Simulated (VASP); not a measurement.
Here is the system:

```yaml
crystal:
  lattice:
    - [2.97495, 0.00000, 0.00000]
    - [0.00000, 2.97495, 0.00000]
    - [0.00000, 0.00000, 2.97495]
  atoms:
    - { symbol: Al, position: [0.50000, 0.50000, 0.50000] }
    - { symbol: Ru, position: [0.00000, 0.00000, 0.00000] }
```

The numbers are results of PBEsol GGA, VASP's PBE PAW potentials (set 64) (plane waves; VASP), not measurements. Run with 480 eV cut-off, 16×16×16 Γ-centred mesh, first-order Methfessel-Paxton smearing of 0.10 eV, potentials Al Ru_pv.

Each row applies one change to this cell, which was relaxed at other settings and keeps the small stress of the first row; at a fixed cut-off the stress holds a Pulay part, so it need not integrate to ΔE exactly. Stress is in GPa, positive when the cell is compressed.

| change | ΔE (meV/atom) | σxx | σyy | σzz | largest shear component, with its sign (GPa) | largest force (eV/Å) |
|---|---|---|---|---|---|---|
| none | 0.0 | 0.36 | 0.36 | 0.36 | 0.00 | 0.000 |
| biaxial strain of +0.5 % in the xy plane | 0.7 | -2.08 | -2.08 | -1.25 | 0.00 | 0.000 |
| biaxial strain of -0.5 % in the xy plane | 1.4 | 2.92 | 2.92 | 2.05 | 0.00 | 0.000 |
| biaxial strain of +1.0 % in the xy plane | 3.3 | -4.40 | -4.40 | -2.77 | 0.00 | 0.000 |
| biaxial strain of -1.0 % in the xy plane | 4.9 | 5.62 | 5.62 | 3.83 | 0.00 | 0.000 |
| biaxial strain of +1.5 % in the xy plane | 7.8 | -6.61 | -6.61 | -4.22 | 0.00 | 0.000 |
| biaxial strain of -1.5 % in the xy plane | 10.7 | 8.47 | 8.47 | 5.70 | 0.00 | 0.000 |
| biaxial strain of +2.0 % in the xy plane | ? | ? | ? | ? | ? | ? |
| biaxial strain of -2.0 % in the xy plane | 18.7 | 11.46 | 11.46 | 7.64 | 0.00 | 0.000 |
| biaxial strain of +2.5 % in the xy plane | 22.2 | -10.68 | -10.68 | -6.87 | 0.00 | 0.000 |
| biaxial strain of -2.5 % in the xy plane | ? | ? | ? | ? | ? | ? |
| biaxial strain of +3.0 % in the xy plane | 32.0 | -12.57 | -12.57 | -8.09 | 0.00 | 0.000 |
| biaxial strain of -3.0 % in the xy plane | 42.2 | 17.93 | 17.93 | 11.83 | 0.00 | 0.000 |

Question: What belongs in the gaps?

Answer: 
- biaxial strain of -2.5 % in the xy plane, ΔE (meV/atom): 29.2
- biaxial strain of -2.5 % in the xy plane, σxx: 14.62
- biaxial strain of -2.5 % in the xy plane, σyy: 14.62
- biaxial strain of -2.5 % in the xy plane, σzz: 9.69
- biaxial strain of -2.5 % in the xy plane, largest shear component, with its sign (GPa): 0.00
- biaxial strain of -2.5 % in the xy plane, largest force (eV/Å): 0.000
- biaxial strain of +2.0 % in the xy plane, ΔE (meV/atom): 14.1
- biaxial strain of +2.0 % in the xy plane, σxx: -8.70
- biaxial strain of +2.0 % in the xy plane, σyy: -8.70
- biaxial strain of +2.0 % in the xy plane, σzz: -5.58
- biaxial strain of +2.0 % in the xy plane, largest shear component, with its sign (GPa): 0.00
- biaxial strain of +2.0 % in the xy plane, largest force (eV/Å): 0.000

Failed runs are left out, and for metals the shear rows, which the mesh's noise covers.

The compound is RuAl in the CsCl type structure. The electron count is odd and the run is not spin-polarised, which forces a metal.
